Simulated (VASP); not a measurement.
Output of a VASP run:

### OSZICAR
```
       N       E                     dE             d eps       ncg     rms          rms(c)
DAV:   1     0.158904283465E+03    0.15890E+03   -0.90129E+03  2688   0.106E+03
DAV:   2    -0.102937865702E+02   -0.16920E+03   -0.16729E+03  3160   0.318E+02
DAV:   3    -0.229804440717E+02   -0.12687E+02   -0.12311E+02  3736   0.866E+01
DAV:   4    -0.233074875171E+02   -0.32704E+00   -0.32697E+00  3744   0.141E+01
DAV:   5    -0.233170650395E+02   -0.95775E-02   -0.95772E-02  4048   0.198E+00    0.157E+01
DAV:   6    -0.207705784039E+02    0.25465E+01   -0.36690E+01  3624   0.512E+01    0.111E+01
DAV:   7    -0.200654455195E+02    0.70513E+00   -0.16837E+01  3888   0.302E+01    0.603E+00
DAV:   8    -0.199044378038E+02    0.16101E+00   -0.35403E+00  3408   0.152E+01    0.286E+00
DAV:   9    -0.198365564623E+02    0.67881E-01   -0.57214E-01  3504   0.620E+00    0.513E-01
DAV:  10    -0.198371351944E+02   -0.57873E-03   -0.12383E-02  2920   0.935E-01    0.312E-01
DAV:  11    -0.198386418061E+02   -0.15066E-02   -0.10144E-02  4160   0.687E-01    0.289E-01
DAV:  12    -0.198372137581E+02    0.14280E-02   -0.92492E-03  4000   0.685E-01    0.525E-02
DAV:  13    -0.198372750318E+02   -0.61274E-04   -0.21762E-04  3120   0.113E-01    0.434E-02
DAV:  14    -0.198372487178E+02    0.26314E-04   -0.14484E-04  4136   0.898E-02    0.723E-03
DAV:  15    -0.198372471091E+02    0.16088E-05   -0.50103E-06  2920   0.153E-02    0.675E-03
DAV:  16    -0.198372467911E+02    0.31794E-06   -0.58220E-07  2144   0.482E-03
   1 F= -.19837247E+02 E0= -.19828448E+02  d E =-.175966E-01
```

**OUTCAR**
```
------------------------ aborting loop because EDIFF is reached ----------------------------------------
  FORCE on cell =-STRESS in cart. coord.  units (eV):
  Direction    XX          YY          ZZ          XY          YZ          ZX
  --------------------------------------------------------------------------------------
  Total        2.2706246      2.2706249      2.5481285      0.0000000      0.0000000      0.0000000
  in kB       67.4623319     67.4623409     75.7072252      0.0000000      0.0000000      0.0000000
  external PRESSURE =      70.2106327 kB  Pullay stress =       0.0000000 kB
  volume of cell :       53.93
      direct lattice vectors                 reciprocal lattice vectors
     1.669877000 -2.892312000  0.000000000     0.299423251 -0.172872083  0.000000000
     1.669877000  2.892312000  0.000000000     0.299423251  0.172872083  0.000000000
     0.000000000  0.000000000  5.582580000     0.000000000  0.000000000  0.179128647
  FREE ENERGIE OF THE ION-ELECTRON SYSTEM (eV)
  ---------------------------------------------------
  free  energy   TOTEN  =       -19.8372467911 eV

  energy  without entropy=      -19.8196501694  energy(sigma->0) =      -19.82844848
```
(Selected blocks of OUTCAR.)

POSCAR:
```
TiS2
1
    1.6698770000    -2.8923120000     0.0000000000
    1.6698770000     2.8923120000     0.0000000000
    0.0000000000     0.0000000000     5.5825800000
Ti S
1 2
Direct
  0.0000000000   0.0000000000   0.0000000000
  0.3333330000   0.6666670000   0.2500000000
  0.6666670000   0.3333330000   0.7500000000
```

Q: Write an INCAR and KPOINTS that could have produced this output.

A: Several could match; the one computed here: the input of the run itself, PBE GGA, plane waves, VASP's PBE PAW potentials (set 64).

File KPOINTS:
```
Automatic mesh
0
Gamma
11 11 6
0 0 0
```

### INCAR
```
# general
SYSTEM =TiS2
PREC   =Accurate
ENCUT  =300
LREAL  =.False.
LASPH  =.True.

# electronic loop
EDIFF  =1E-6
NELM   =100
ALGO   =Normal
LMAXMIX=4

# smearing
ISMEAR =-1
SIGMA  =0.1

# functional
GGA    =PE

# ions
ISIF   =2

# output
LWAVE  =.False.
LCHARG =.False.
```

POTCAR, in this order: Ti_sv S (PBE.64 set). Program: vasp_std.

At this cut-off the stress carries a Pulay error, which pulls relaxed volumes low.

The structure is a typed TiS2 crystal. The cell was not relaxed at this level.
